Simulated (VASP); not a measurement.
A run of VASP 6.6.1:

INCAR

```
PREC = Accurate
ENCUT = 600
EDIFF = 1E-6
ISMEAR = -1
SIGMA = 0.05
LREAL = False
LASPH = True
NELM = 60
ALGO = Fast
ISIF = 3
LWAVE = False
LCHARG = False
GGA = PS
LUSE_VDW = True
IVDW_NL = 2
BPARAM = 20.0
CPARAM = 0.0093
IBRION = 2
NSW = 60
EDIFFG = -0.01
```

File KPOINTS:

```
regular mesh
0
Gamma
  9 9 9
```

Contents of POSCAR:

```
GaF
1.0
    0.0000000000      2.5769602800      2.5769602800
    2.5769602800      0.0000000000      2.5769602800
    2.5769602800      2.5769602800      0.0000000000
Ga F
1 1
Direct
    0.2500000000      0.2500000000      0.2500000000
    0.0000000000      0.0000000000      0.0000000000
```

Potentials or basis: VASP PAW PBE potentials, release 64 (Ga_d, F).

Command:

```console
$ cat potpaw_PBE.64/Ga_d/POTCAR potpaw_PBE.64/F/POTCAR > POTCAR
$ mpirun -np 1 vasp_std > vasp.out
```

Hardware: 1 thread of AMD EPYC 7R13 Processor (Zen 3), on a shared host.

**Question.** How long does it take, and how much memory?

**Answer.** Wall time 2.9 min on 1 thread of AMD EPYC 7R13 Processor (Zen 3), with other jobs on the host, peak memory 0.26 GiB. Counts: scf iterations 46, k points 35, ion steps 4.
